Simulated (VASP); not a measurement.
A convergence study with VASP on SnS (space group Cmcm): one setting is varied, all else stays as given below, so the limit is that of these other settings.

```
CELL_PARAMETERS angstrom
      2.08571    -6.01490     0.00000
      2.08571     6.01490     0.00000
      0.00000     0.00000     4.17131
ATOMIC_POSITIONS crystal
  Sn 0.87178 0.12822 0.75000
  Sn 0.12822 0.87178 0.25000
  S  0.65387 0.34613 0.75000
  S  0.34613 0.65387 0.25000
```

The numbers are results of PBE GGA, VASP's PBE PAW potentials (set 64) (plane waves; VASP), not measurements. The tightest run used: 550 eV cut-off, 14×14×14 Γ-centred mesh, Gaussian smearing of 0.050 eV, potentials Sn_d S.

| setting | E (eV/atom) | pressure (GPa) | irreducible k-points |
|---|---|---|---|
| 1×1×1 mesh | -4.3869 | 3.06 | 1 |
| 2×2×2 mesh | -4.2482 | -0.80 | 6 |
| 3×3×3 mesh | -4.4100 | -1.71 | 8 |

Question: These are the cheaper rows. Estimate the results at 14×14×14 mesh, and how far the last row shown lies from them.

Answer: 
```csv
quantity,tightest run,last row shown is off by
E (eV/atom),-4.4103,0.0003
pressure (GPa),-1.88,0.17
```

Left out are rungs that failed or repeat a setting and relaxations that didn't move; long series are thinned to 24 rows.

The structure comes from a computed database's SnS entry (Cmcm); how it stands against other phases isn't given here. The cell was not relaxed at this level.
